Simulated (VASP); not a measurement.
# LaLuN2 (P4mm) in VASP: single point with LDA

Aim: the single point of LaLuN2 with LDA.

All numbers are computed with VASP 6.6.1; they aren't measurements. Logs are shortened: lines on timing, memory, paths and dates and some standing lists are left out, and cuts for length are marked.

### 1 The cell of the first run

Symmetry: P4mm, No. 99, tetragonal system. The conventional cell has a = 4.230 Å, b = 4.230 Å, c = 3.477 Å, α = 90.00°, β = 90.00°, γ = 90.00°. Lu (site symmetry 4mm) has 4 N at 2.22 Å within 2.9 Å. La (site symmetry 4mm) has 8 N at 2.40 to 3.15 Å within 3.2 Å. Within 3.0 Å of N (site symmetry 2mm) lie 2 Lu at 2.22 Å and 2 La at 2.40 Å and 4 N at 2.99 Å.

### 2 Single point, LDA

INCAR

```
PREC     = Accurate       # precision mode
ENCUT    = 520            # plane-wave cutoff, eV
EDIFF    = 1E-7           # SCF threshold, eV
ISMEAR   = 0              # smearing method
SIGMA    = 0.01           # smearing width, eV
LREAL    = False          # projectors in reciprocal space
LASPH    = True           # aspherical terms in the spheres
NELM     = 80             # most SCF steps
ALGO     = Normal         # electronic algorithm
ISIF     = 2              # what is computed and relaxed
LWAVE    = False          # write WAVECAR
LCHARG   = True           # write CHGCAR
GGA      = CA             # functional
LELF     = True           # ELF
LVHAR    = True         
NBANDS   = 31             # bands
```

KPOINTS

```
regular mesh
0
Gamma
  8 8 8
```

POSCAR

```
LaLuN2
1.0
    4.2300774222      0.0000000000      0.0000000000
    0.0000000000      4.2300774222      0.0000000000
    0.0000000000      0.0000000000      3.4769129721
Lu La N
1 1 2
Direct
    0.5000000000      0.0000000000      0.2241650293
    0.0000000000      0.5000000000      0.7071165068
    0.5000000000      0.5000000000      0.0343592320
    0.0000000000      0.0000000000      0.0343592320
```

Potentials or basis: VASP PAW PBE potentials, release 64 (Lu, La, N).

Started as:

```sh
$ cat potpaw_PBE.64/Lu/POTCAR potpaw_PBE.64/La/POTCAR potpaw_PBE.64/N/POTCAR > POTCAR
$ mpirun -np 1 vasp_std > vasp.out
```

OUTCAR:

```text
PREC = Accurate
   ENCUT = 520
   EDIFF = 1E-7
   ISMEAR = 0
   LREAL = False
   LASPH = True
   NELM = 80
   ISIF = 2
   GGA = CA

 ion  position               nearest neighbor table
   1  0.500  0.000  0.224-   3 2.22   4 2.22   3 2.22   4 2.22   2 3.43   2 3.43   2 3.43   2 3.43
                             2 3.49   2 3.49   2 3.49   2 3.49
   2  0.000  0.500  0.707-   3 2.40   4 2.40   4 2.40   3 2.40   1 3.43   1 3.43   1 3.43   1 3.43
                             1 3.49   1 3.49   1 3.49   1 3.49
   3  0.500  0.500  0.034-   1 2.22   1 2.22   2 2.40   2 2.40
   4  0.000  0.000  0.034-   1 2.22   1 2.22   2 2.40   2 2.40

  LATTYP: Found a simple tetragonal cell.
 ALAT       =     4.2300774222
 C/A-ratio  =     0.8219501974

  Lattice vectors:

 A1 = (   4.2300774222,   0.0000000000,   0.0000000000)
 A2 = (   0.0000000000,   4.2300774222,   0.0000000000)
 A3 = (   0.0000000000,   0.0000000000,   3.4769129721)

Analysis of symmetry for initial positions (statically):
=====================================================================
 Subroutine PRICEL returns:
 Original cell was already a primitive cell.

 Routine SETGRP: Setting up the symmetry group for a
 simple tetragonal supercell.

 Subroutine GETGRP returns: Found  8 space group operations
 (whereof  4 operations were pure point group operations)
 out of a pool of 16 trial point group operations.

The static configuration has the point symmetry C_2v.
 The point group associated with its full space group is C_4v.

Analysis of symmetry for dynamics (positions and initial velocities):
=====================================================================
 Subroutine PRICEL returns:
 Original cell was already a primitive cell.

 Routine SETGRP: Setting up the symmetry group for a
 simple tetragonal supercell.

 Subroutine GETGRP returns: Found  8 space group operations
 (whereof  4 operations were pure point group operations)
 out of a pool of 16 trial point group operations.

The dynamic configuration has the point symmetry C_2v.
 The point group associated with its full space group is C_4v.

 Subroutine INISYM returns: Found  8 space group operations
 (whereof  4 operations are pure point group operations),
 and found     1 'primitive' translations

----------------------------------------------------------------------------------------

                                     Primitive cell

  volume of cell :      62.2143

  direct lattice vectors                    reciprocal lattice vectors
     4.230077422  0.000000000  0.000000000     0.236402292  0.000000000  0.000000000
     0.000000000  4.230077422  0.000000000     0.000000000  0.236402292  0.000000000
     0.000000000  0.000000000  3.476912972     0.000000000  0.000000000  0.287611455

  length of vectors
     4.230077422  4.230077422  3.476912972     0.236402292  0.236402292  0.287611455

  position of ions in fractional coordinates (direct lattice)
     0.500000000  0.000000000  0.224165029
     0.000000000  0.500000000  0.707116507
     0.500000000  0.500000000  0.034359232
     0.000000000  0.000000000  0.034359232

  ion indices of the primitive-cell ions
   primitive index   ion index
                 1           1
                 2           2
                 3           3
                 4           4

----------------------------------------------------------------------------------------

 KPOINTS: regular mesh

Automatic generation of k-mesh.
 Grid dimensions read from file:
 generate k-points for:    8    8    8

 Generating k-lattice:

  Cartesian coordinates                     Fractional coordinates (reciprocal lattice)
     0.029550287  0.000000000  0.000000000     0.125000000  0.000000000  0.000000000
     0.000000000  0.029550287  0.000000000     0.000000000  0.125000000  0.000000000
     0.000000000  0.000000000  0.035951432     0.000000000  0.000000000  0.125000000

  Length of vectors
     0.029550287  0.029550287  0.035951432

  Shift w.r.t. Gamma in fractional coordinates (k-lattice)
     0.000000000  0.000000000  0.000000000

 Subroutine IBZKPT returns following result:
 ===========================================

 Found     75 irreducible k-points:

 Following reciprocal coordinates:
            Coordinates               Weight
  0.000000  0.000000  0.000000      1.000000
  0.125000  0.000000  0.000000      4.000000
  0.250000  0.000000  0.000000      4.000000
  0.375000  0.000000  0.000000      4.000000
  0.500000  0.000000  0.000000      2.000000
  0.125000  0.125000  0.000000      4.000000
[... 16 lines left out ...]
  0.375000  0.125000  0.125000     16.000000
  0.500000  0.125000  0.125000      8.000000
 [... further k-points ...]
   k-points           NKPTS =     75   k-points in BZ     NKDIM =     75   number of bands    NBANDS=     31
   number of dos      NEDOS =    301   number of ions     NIONS =      4
   total plane-waves  NPLWV =  28672
   dimension x,y,z NGX =    32 NGY =   32 NGZ =   28
   dimension x,y,z NGXF=    64 NGYF=   64 NGZF=   56
   ions per type =               1   1   2
   NGX,Y,Z   is equivalent  to a cutoff of  12.58, 12.58, 13.39 a.u.
   NGXF,Y,Z  is equivalent  to a cutoff of  25.15, 25.15, 26.78 a.u.
 SYSTEM =  unknown system
   PREC   = accura    normal or accurate (medium, high low for compatibility)
   ISTART =      0    job   : 0-new  1-cont  2-samecut
   ICHARG =      2    charge: 1-file 2-atom 10-const
   ISPIN  =      1    spin polarized calculation?
   LNONCOLLINEAR =      F non collinear calculations
   LSORBIT =      F    spin-orbit coupling
   LASPH  =      T    aspherical Exc in radial PAW
   ENCUT  =  520.0 eV  38.22 Ry    6.18 a.u.   7.87  7.87  6.46*2*pi/ulx,y,z
   NELM   =     80;   NELMIN=  2; NELMDL= -5     # of ELM steps
   EDIFF  = 0.1E-06   stopping-criterion for ELM
   LREAL  =      F    real-space projection
   EDIFFG = 0.1E-05   stopping-criterion for IOM
   NSW    =      0    number of steps for IOM
   IBRION =     -1    ionic relax: 0-MD 1-quasi-New 2-CG
   NFREE  =      0    steps in history (QN), initial steepest desc. (CG)
   ISIF   =      2    stress and relaxation
   ISYM   =      2    0-nonsym 1-usesym 2-fastsym
   POTIM  = 0.5000    time-step for ionic-motion
   TEBEG  =    0.0;   TEEND  =   0.0 temperature during run
   PSTRESS=    0.0 pullay stress
   NELECT =      46.0000    total number of electrons
   NUPDOWN=      -1.0000    fix difference up-down
   EMIN   =  10.00;   EMAX   =-10.00  energy-range for DOS
   EFERMI =   0.00;   METHOD = LEGACY
   ISMEAR =     0;   SIGMA  =   0.01  broadening in eV -4-tet -1-fermi 0-gaus
   EFERMI_NEDOS =   21; number of points for ismear=-14 and -15
   IALGO  =     38    algorithm
   IMIX   =      4    mixing-type and parameters
     AMIX     =   0.40;   BMIX     =  1.00
     AMIX_MAG =   1.60;   BMIX_MAG =  1.00
  volume/ion in A,a.u.               =      15.55       104.96
  Fermi-wavevector in a.u.,A,eV,Ry     =   1.480348  2.797453 29.816237  2.191432
  Thomas-Fermi vector in A             =   2.594394
   LORBIT       =      0    0 simple, 1 ext, 2 COOP (PROOUT), +10 PAW based schemes
   GGA     = CA    functional components
   LHFCALC =     F    Hartree Fock is set to
   AEXX    =    0.0000 exact exchange contribution
   IVDW    =     0    specifies the selected vdW correction
   LEPSILON=     F    determine dielectric tensor
   LRPA    =     F    only Hartree local field effects (RPA)
 non-spin polarized calculation
 Gauss-broadening in eV      SIGMA  =   0.01
  energy-cutoff  :      520.00
  volume of cell :       62.21
 maximum number of plane-waves:      1696
 NGX is ok and might be reduce to    32
   NGX = 15   NGY = 15   NGZ = 13

 number of electron      45.9999995 magnetization

 Free energy of the ion-electron system (eV)
  ---------------------------------------------------
  ext. energy  EPLUGINS =         0.00000000
  ---------------------------------------------------
  free energy    TOTEN  =       -34.34151784 eV

  energy without entropy =      -34.34151784  energy(sigma->0) =      -34.34151784

 E-fermi :   6.3545     XC(G=0): -11.8991

 val. band max:        6.1964880141   @ k =   0.1250   0.1250   0.0000
 cond. band min:       6.8000734361   @ k =   0.5000   0.0000   0.0000
 fundamental gap:      0.6035854220
 Fermi energy:         6.3545334497

 k-point     1 :       0.0000    0.0000    0.0000
  band No.  band energies     occupation
      1     -48.3330      2.00000
      2     -24.5719      2.00000
      3     -19.4239      2.00000
      4     -19.2648      2.00000
      5     -19.2648      2.00000
      6      -8.5793      2.00000
[... 23 lines left out ...]
     30      10.4439      0.00000
     31      10.5417      0.00000

 k-point     2 :       0.1250    0.0000    0.0000
  band No.  band energies     occupation
      1     -48.3329      2.00000
      2     -24.5689      2.00000
      3     -19.4230      2.00000
      4     -19.2762      2.00000
      5     -19.2632      2.00000
      6      -8.9672      2.00000
[... 23 lines left out ...]
     30      10.3554      0.00000
     31      10.4096      0.00000

 k-point     3 :       0.2500    0.0000    0.0000
  band No.  band energies     occupation
      1     -48.3326      2.00000
      2     -24.5615      2.00000
      3     -19.4206      2.00000
      4     -19.3035      2.00000
      5     -19.2594      2.00000
      6      -9.5008      2.00000
[... 23 lines left out ...]
     30      10.3092      0.00000
     31      10.3789      0.00000

 k-point     4 :       0.3750    0.0000    0.0000
  band No.  band energies     occupation
      1     -48.3322      2.00000
      2     -24.5542      2.00000
      3     -19.4180      2.00000
      4     -19.3304      2.00000
      5     -19.2557      2.00000
      6      -9.8869      2.00000
[... 635 lines left out ...]
     30      10.3741      0.00000
     31      10.5267      0.00000

 k-point    23 :       0.3750    0.1250    0.1250
  band No.  band energies     occupation
      1     -48.3306      2.00000
      2     -24.5226      2.00000
      3     -19.4593      2.00000
      4     -19.3339      2.00000
      5     -19.2681      2.00000
      6      -9.7617      2.00000
[... 23 lines left out ...]
     30      10.3999      0.00000
     31      10.5115      0.00000

 k-point    24 :       0.5000    0.1250    0.1250
  band No.  band energies     occupation
      1     -48.3305      2.00000
      2     -24.5188      2.00000
      3     -19.4585      2.00000
      4     -19.3463      2.00000
      5     -19.2681      2.00000
      6      -9.8859      2.00000
[... 23 lines left out ...]
     30      10.4273      0.00000
     31      10.4905      0.00000

 [... further k-points ...]

------------------------ aborting loop because EDIFF is reached ----------------------------------------

  FORCE on cell =-STRESS in cart. coord.  units (eV):
  Direction    XX          YY          ZZ          XY          YZ          ZX
  --------------------------------------------------------------------------------------
  -------------------------------------------------------------------------------------
  Total        0.3249657      0.3249657      0.1211242      0.0000000      0.0000000      0.0000000
  in kB        8.3686940      8.3686940      3.1192573      0.0000000      0.0000000      0.0000000
  external PRESSURE =       6.6188818 kB  Pullay stress =       0.0000000 kB

 VOLUME and BASIS-vectors are now :
 -----------------------------------------------------------------------------
  energy-cutoff  :      520.00
  volume of cell :       62.21
      direct lattice vectors                 reciprocal lattice vectors
     4.230077422  0.000000000  0.000000000     0.236402292  0.000000000  0.000000000
     0.000000000  4.230077422  0.000000000     0.000000000  0.236402292  0.000000000
     0.000000000  0.000000000  3.476912972     0.000000000  0.000000000  0.287611455

 POSITION                                       TOTAL-FORCE (eV/Angst)
 -----------------------------------------------------------------------------------
      2.11504      0.00000      0.77940         0.000000      0.000000      0.104346
      0.00000      2.11504      2.45858         0.000000      0.000000     -0.018818
      2.11504      2.11504      0.11946         0.000000      0.000000     -0.042764
      0.00000      0.00000      0.11946         0.000000      0.000000     -0.042764
 -----------------------------------------------------------------------------------
    total drift:                                0.000000      0.000000     -0.000334

  FREE ENERGIE OF THE ION-ELECTRON SYSTEM (eV)
  ---------------------------------------------------
  free  energy   TOTEN  =       -34.3415178396 eV

  energy  without entropy=      -34.3415178396  energy(sigma->0) =      -34.34151784
```

It took 94 s on 1 thread of AMD EPYC 9R45 (Zen 5), shared host; peak memory 0.26 GiB.

Results:

```yaml
Free_energy: -34.3415 eV
Pressure: 0.7 GPa
Largest_force: 0.104 eV/Å
Band_gap_on_the_k_mesh: 0.60 eV (least direct gap 0.86 eV)
```

Forces in eV/Å, atoms in the order of the input:
```
Lu   0.000  0.000  0.104
La   0.000  0.000 -0.019
N    0.000  0.000 -0.043
N    0.000  0.000 -0.043
```

Levels at points of the mesh, in eV from the valence-band top:
| k point | band 21 | band 22 | band 23 | band 24 | band 25 | band 26 |
| --- | --- | --- | --- | --- | --- | --- |
| (0.00, 0.00, 0.00) | -1.15 | -0.12 | -0.12 | 0.73 | 1.58 | 3.08 |
| (0.50, 0.00, 0.00) | -1.65 | -1.15 | -0.60 | 0.60 | 2.36 | 3.01 |
| (0.50, 0.50, 0.00) | -1.22 | -0.98 | -0.98 | 0.75 | 2.66 | 2.98 |
| (0.00, 0.00, 0.50) | -2.80 | -1.08 | -1.08 | 2.75 | 3.59 | 4.18 |
| (0.50, 0.00, 0.50) | -2.34 | -1.80 | -0.95 | 2.86 | 3.11 | 3.62 |
| (0.50, 0.50, 0.50) | -1.69 | -1.59 | -0.96 | 1.02 | 3.47 | 3.47 |

Caveat: the PAW data sets were made with another functional, which shifts forces and pressure a little; spin-orbit coupling is left out, which moves the levels of the heavy elements.
